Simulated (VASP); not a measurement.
All values below come from PBEsol GGA, VASP's PBE PAW potentials (set 64) (plane waves; VASP 6.6.1).

VASP input:

INCAR:
```
LWAVE = .FALSE.
NSW = 60
LMAXMIX = 4   # l cut-off of mixed one-centre charges
ENCUT = 400
PREC = Accurate
LCHARG = .FALSE.
IBRION = 2
ISMEAR = 0   # Gaussian
LREAL = .FALSE.
EDIFFG = -0.02   # ionic stop
ALGO = Normal   # blocked Davidson
SIGMA = 0.05
LASPH = .TRUE.   # aspherical one-centre terms
NELM = 100
GGA = PS
ISIF = 3   # ions, shape and volume
SYSTEM = InSe
EDIFF = 1E-6
```

KPOINTS:
```
Automatic mesh
0
Gamma
6 6 2
0 0 0
```

POSCAR:
```
InSe
1.0
  4.0139364813   0.0000000000   0.0000000000
 -2.0069682406   3.4761711037   0.0000000000
  0.0000000000   0.0000000000  17.3563797694
In Se
4 4
Cartesian
 -0.0000020069   2.3174485612   5.7226491333
  2.0069702476   1.1587225425  11.6337306361
  2.0069702476   1.1587225425  14.4008390180
 -0.0000020069   2.3174485612   2.9555407514
 -0.0000020069   2.3174485612  10.3619371043
  2.0069702476   1.1587225425   6.9944426651
  2.0069702476   1.1587225425   1.6837472196
 -0.0000020069   2.3174485612  15.6726325498
```

POTCAR, in this order: In_d Se (PBE.64 set). Program: vasp_std.

Output of the run:

File OSZICAR:
```
...
DAV:   5    -0.311773712000E+02    0.63028E-04   -0.22775E-04  1845   0.146E-01    0.484E-02
DAV:   6    -0.311773788121E+02   -0.76121E-05   -0.52818E-05  1704   0.575E-02    0.183E-02
DAV:   7    -0.311773785336E+02    0.27850E-06   -0.87441E-06  1488   0.318E-02
   7 F= -.31177379E+02 E0= -.31177379E+02  d E =-.151322E-02
       N       E                     dE             d eps       ncg     rms          rms(c)
DAV:   1    -0.312843165963E+02   -0.10694E+00   -0.50625E+00  1514   0.218E+01    0.220E+00
DAV:   2    -0.311946707285E+02    0.89646E-01   -0.39675E-01  1678   0.755E+00    0.792E-01
DAV:   3    -0.311767024854E+02    0.17968E-01   -0.61771E-02  1579   0.280E+00    0.376E-01
DAV:   4    -0.311759772430E+02    0.72524E-03   -0.73445E-03  1510   0.511E-01    0.180E-01
DAV:   5    -0.311757112922E+02    0.26595E-03   -0.89272E-04  1816   0.293E-01    0.104E-01
DAV:   6    -0.311757306450E+02   -0.19353E-04   -0.20276E-04  1707   0.111E-01    0.359E-02
DAV:   7    -0.311757311288E+02   -0.48374E-06   -0.39719E-05  1597   0.713E-02    0.185E-02
DAV:   8    -0.311757318341E+02   -0.70535E-06   -0.64430E-06  1415   0.304E-02
   8 F= -.31175732E+02 E0= -.31175732E+02  d E =0.133478E-03
       N       E                     dE             d eps       ncg     rms          rms(c)
DAV:   1    -0.312439067714E+02   -0.68176E-01   -0.32024E+00  1514   0.178E+01    0.167E+00
DAV:   2    -0.311898373703E+02    0.54069E-01   -0.23613E-01  1686   0.568E+00    0.630E-01
DAV:   3    -0.311779812901E+02    0.11856E-01   -0.40935E-02  1584   0.231E+00    0.271E-01
DAV:   4    -0.311776339319E+02    0.34736E-03   -0.45506E-03  1366   0.423E-01    0.142E-01
DAV:   5    -0.311774028346E+02    0.23110E-03   -0.56548E-04  1894   0.214E-01    0.709E-02
DAV:   6    -0.311774038420E+02   -0.10074E-05   -0.13862E-04  1754   0.100E-01    0.290E-02
DAV:   7    -0.311774071504E+02   -0.33084E-05   -0.20546E-05  1600   0.449E-02    0.996E-03
DAV:   8    -0.311774060094E+02    0.11410E-05   -0.29032E-06  1017   0.169E-02    0.322E-03
DAV:   9    -0.311774063885E+02   -0.37904E-06   -0.46100E-07   745   0.783E-03
   9 F= -.31177406E+02 E0= -.31177406E+02  d E =-.154108E-02
       N       E                     dE             d eps       ncg     rms          rms(c)
DAV:   1    -0.311783570278E+02   -0.95102E-03   -0.10307E-01  1651   0.179E+00    0.164E-01
DAV:   2    -0.311780826923E+02    0.27434E-03   -0.43390E-03  1564   0.568E-01    0.739E-02
DAV:   3    -0.311779392615E+02    0.14343E-03   -0.32327E-04  1668   0.173E-01    0.364E-02
DAV:   4    -0.311779126459E+02    0.26616E-04   -0.98837E-05  1615   0.630E-02    0.157E-02
DAV:   5    -0.311779145385E+02   -0.18927E-05   -0.19314E-05  1478   0.348E-02    0.707E-03
DAV:   6    -0.311779145280E+02    0.10517E-07   -0.13851E-06   748   0.131E-02
  10 F= -.31177915E+02 E0= -.31177915E+02  d E =-.508140E-03
       N       E                     dE             d eps       ncg     rms          rms(c)
DAV:   1    -0.311832886079E+02   -0.53741E-02   -0.92270E-01  1651   0.531E+00    0.497E-01
DAV:   2    -0.311808293268E+02    0.24593E-02   -0.39242E-02  1564   0.170E+00    0.222E-01
DAV:   3    -0.311795413651E+02    0.12880E-02   -0.28934E-03  1644   0.517E-01    0.110E-01
DAV:   4    -0.311792835565E+02    0.25781E-03   -0.89335E-04  1604   0.191E-01    0.475E-02
DAV:   5    -0.311792919447E+02   -0.83883E-05   -0.17785E-04  1478   0.106E-01    0.218E-02
DAV:   6    -0.311792915965E+02    0.34819E-06   -0.17095E-05  1810   0.390E-02    0.171E-02
DAV:   7    -0.311792920007E+02   -0.40414E-06   -0.22042E-06   891   0.145E-02
  11 F= -.31179292E+02 E0= -.31179292E+02  d E =-.188561E-02
       N       E                     dE             d eps       ncg     rms          rms(c)
DAV:   1    -0.311974917518E+02   -0.18200E-01   -0.36696E+00  1656   0.105E+01    0.100E+00
DAV:   2    -0.311875206978E+02    0.99711E-02   -0.15860E-01  1569   0.341E+00    0.449E-01
DAV:   3    -0.311823912625E+02    0.51294E-02   -0.11481E-02  1652   0.103E+00    0.223E-01
DAV:   4    -0.311813179606E+02    0.10733E-02   -0.36096E-03  1625   0.389E-01    0.958E-02
DAV:   5    -0.311813433065E+02   -0.25346E-04   -0.74047E-04  1462   0.216E-01    0.440E-02
DAV:   6    -0.311813409842E+02    0.23223E-05   -0.70040E-05  1815   0.787E-02    0.349E-02
DAV:   7    -0.311813426047E+02   -0.16205E-05   -0.10793E-05  1567   0.280E-02    0.141E-02
DAV:   8    -0.311813415053E+02    0.10994E-05   -0.39353E-06   997   0.115E-02    0.420E-03
DAV:   9    -0.311813413400E+02    0.16534E-06   -0.87370E-07   730   0.602E-03
  12 F= -.31181341E+02 E0= -.31181341E+02  d E =-.393495E-02
       N       E                     dE             d eps       ncg     rms          rms(c)
DAV:   1    -0.312471234517E+02   -0.65782E-01   -0.14527E+01  1640   0.204E+01    0.207E+00
DAV:   2    -0.312070651412E+02    0.40058E-01   -0.65589E-01  1590   0.677E+00    0.914E-01
DAV:   3    -0.311868412527E+02    0.20224E-01   -0.44218E-02  1697   0.202E+00    0.465E-01
DAV:   4    -0.311821524076E+02    0.46888E-02   -0.14861E-02  1655   0.829E-01    0.196E-01
DAV:   5    -0.311822450365E+02   -0.92629E-04   -0.33096E-03  1488   0.452E-01    0.909E-02
DAV:   6    -0.311822367240E+02    0.83125E-05   -0.28616E-04  1770   0.154E-01    0.723E-02
DAV:   7    -0.311822423986E+02   -0.56746E-05   -0.44808E-05  1651   0.516E-02    0.267E-02
DAV:   8    -0.311822374942E+02    0.49044E-05   -0.18664E-05  1143   0.270E-02    0.921E-03
DAV:   9    -0.311822372825E+02    0.21165E-06   -0.49510E-06  1222   0.134E-02
  13 F= -.31182237E+02 E0= -.31182237E+02  d E =-.483089E-02
       N       E                     dE             d eps       ncg     rms          rms(c)
DAV:   1    -0.311904740851E+02   -0.82366E-02   -0.18229E+00  1661   0.775E+00    0.690E-01
DAV:   2    -0.311855263628E+02    0.49477E-02   -0.75859E-02  1550   0.241E+00    0.311E-01
DAV:   3    -0.311829356511E+02    0.25907E-02   -0.61572E-03  1673   0.754E-01    0.150E-01
DAV:   4    -0.311824472095E+02    0.48844E-03   -0.17121E-03  1592   0.259E-01    0.642E-02
DAV:   5    -0.311824465299E+02    0.67956E-06   -0.30661E-04  1483   0.135E-01    0.310E-02
DAV:   6    -0.311824440580E+02    0.24719E-05   -0.29741E-05  1925   0.497E-02    0.226E-02
DAV:   7    -0.311824444755E+02   -0.41750E-06   -0.51264E-06  1364   0.221E-02
  14 F= -.31182444E+02 E0= -.31182444E+02  d E =-.503809E-02
       N       E                     dE             d eps       ncg     rms          rms(c)
DAV:   1    -0.311941518531E+02   -0.11708E-01   -0.33006E-01  1579   0.699E+00    0.669E-01
DAV:   2    -0.311844811173E+02    0.96707E-02   -0.24008E-02  1594   0.222E+00    0.241E-01
DAV:   3    -0.311827784178E+02    0.17027E-02   -0.61592E-03  1625   0.992E-01    0.126E-01
DAV:   4    -0.311827824088E+02   -0.39910E-05   -0.33158E-04  1320   0.115E-01    0.992E-02
DAV:   5    -0.311827267950E+02    0.55614E-04   -0.47404E-05  1804   0.687E-02    0.669E-02
DAV:   6    -0.311826992988E+02    0.27496E-04   -0.38045E-05  1556   0.396E-02    0.263E-02
DAV:   7    -0.311826982059E+02    0.10928E-05   -0.64282E-06  1413   0.219E-02    0.147E-02
DAV:   8    -0.311826974034E+02    0.80255E-06   -0.13845E-06   766   0.820E-03
  15 F= -.31182697E+02 E0= -.31182697E+02  d E =-.252928E-03
       N       E                     dE             d eps       ncg     rms          rms(c)
DAV:   1    -0.311833892277E+02   -0.69102E-03   -0.19397E-02  1579   0.168E+00    0.164E-01
DAV:   2    -0.311828112625E+02    0.57797E-03   -0.14250E-03  1594   0.546E-01    0.589E-02
DAV:   3    -0.311827140138E+02    0.97249E-04   -0.35931E-04  1625   0.239E-01    0.300E-02
DAV:   4    -0.311827155332E+02   -0.15194E-05   -0.19734E-05  1285   0.282E-02    0.223E-02
DAV:   5    -0.311827150020E+02    0.53115E-06   -0.25463E-06   997   0.186E-02
  16 F= -.31182715E+02 E0= -.31182715E+02  d E =-.270526E-03
```

**OUTCAR**
```
------------------------ aborting loop because EDIFF is reached ----------------------------------------
  FORCE on cell =-STRESS in cart. coord.  units (eV):
  Direction    XX          YY          ZZ          XY          YZ          ZX
  --------------------------------------------------------------------------------------
  Total        0.0260494      0.0260494     -0.0534537      0.0000000     -0.0000000     -0.0000000
  in kB        0.1768791      0.1768791     -0.3629581      0.0000000     -0.0000000     -0.0000000
  external PRESSURE =      -0.0030666 kB  Pullay stress =       0.0000000 kB
  volume of cell :      235.96
      direct lattice vectors                 reciprocal lattice vectors
     4.005373531 -0.000000000 -0.000000000     0.249664605  0.144143921 -0.000000000
    -2.002686766  3.468755370  0.000000000     0.000000000  0.288287842  0.000000000
     0.000000000 -0.000000000 16.983045126     0.000000000 -0.000000000  0.058882255
 POSITION                                       TOTAL-FORCE (eV/Angst)
 -----------------------------------------------------------------------------------
     -0.00000      2.31250      5.63332        -0.000000      0.000000      0.019064
      2.00269      1.15625     11.34973         0.000000     -0.000000     -0.019064
      2.00269      1.15625     14.12484         0.000000      0.000000      0.019064
     -0.00000      2.31250      2.85821        -0.000000      0.000000     -0.019064
     -0.00000      2.31250     10.06572         0.000000     -0.000000      0.015115
      2.00269      1.15625      6.91733        -0.000000     -0.000000     -0.015115
      2.00269      1.15625      1.57420         0.000000     -0.000000      0.015115
     -0.00000      2.31250     15.40885         0.000000      0.000000     -0.015115
 -----------------------------------------------------------------------------------
    total drift:                                0.000851     -0.000491      0.000683
  FREE ENERGIE OF THE ION-ELECTRON SYSTEM (eV)
  ---------------------------------------------------
  free  energy   TOTEN  =       -31.1827150020 eV

  energy  without entropy=      -31.1827150020  energy(sigma->0) =      -31.18271500

 reached required accuracy - stopping structural energy minimisation
```
(Selected blocks of OUTCAR.)

File CONTCAR:
```
InSe
   1.00000000000000
     4.0053735311945280   -0.0000000000001294   -0.0000000000000000
    -2.0026867655474834    3.4687553704393070    0.0000000000000000
     0.0000000000000000   -0.0000000000000000   16.9830451255056687
  In              Se
     4     4
Direct
     0.3333330000000032    0.6666669999999968    0.3317023470951347
     0.6666669999999968    0.3333330000000032    0.6682976529048655
     0.6666669999999968    0.3333330000000032    0.8317023470951345
     0.3333330000000032    0.6666669999999968    0.1682976529048653
     0.3333330000000032    0.6666669999999968    0.5926921960391345
     0.6666669999999968    0.3333330000000032    0.4073078039608655
     0.6666669999999968    0.3333330000000032    0.0926921960391345
     0.3333330000000032    0.6666669999999968    0.9073078039608655
```

File OUTCAR:
```
 val. band max:        3.8154006983   @ k =   0.0000   0.0000   0.0000

 cond. band min:       4.2396914031   @ k =   0.0000   0.0000   0.0000


 Fermi energy:         4.0347575304

 k-point     1 :       0.0000    0.0000    0.0000
  band No.  band energies     occupation
      1     -10.8710      2.00000
      2     -10.8706      2.00000
      3     -10.6720      2.00000
      4     -10.6720      2.00000
      5     -10.6717      2.00000
      6     -10.6717      2.00000
      7     -10.5820      2.00000
      8     -10.5820      2.00000
      9     -10.5819      2.00000
     10     -10.5819      2.00000
     11     -10.5737      2.00000
     12     -10.5737      2.00000
     13     -10.5737      2.00000
     14     -10.5737      2.00000
     15     -10.3884      2.00000
     16     -10.3884      2.00000
     17     -10.3882      2.00000
     18     -10.3882      2.00000
     19     -10.3832      2.00000
     20     -10.3758      2.00000
     21      -9.6392      2.00000
     22      -9.4867      2.00000
     23      -9.4122      2.00000
     24      -9.2518      2.00000
     25      -2.4979      2.00000
     26      -2.1882      2.00000
     27      -0.4197      2.00000
     28       0.4032      2.00000
     29       2.3390      2.00000
     30       2.5387      2.00000
     31       2.5387      2.00000
     32       2.6141      2.00000
     33       2.6142      2.00000
     34       2.7030      2.00000
     35       2.7031      2.00000
     36       2.7824      2.00000
     37       2.7824      2.00000
     38       3.8154      2.00000
     39       4.2397      0.00000
     40       5.5032      0.00000
     41       5.9279      0.00000
     42       5.9342      0.00000
     43       8.0925      0.00000
     44       8.0926      0.00000
     45       8.2165      0.00000

 k-point     2 :       0.1667    0.0000    0.0000
  band No.  band energies     occupation
      1     -10.8756      2.00000
      2     -10.8749      2.00000
      3     -10.7642      2.00000
...
```

Energy and stress use the plane-wave basis of the starting cell. Without a dispersion term in the relaxation, distances and binding between the weakly bound layers, chains or molecules are unreliable, and so is what depends on them. Unless said otherwise, spin-orbit coupling is left out, though it shifts the bands of the heavy elements here.

The structure comes from a computed database's InSe entry (P6_3/mmc). This run relaxes it. Symmetry was kept, so distortions that lower it aren't found. The start is the result of an earlier pass.
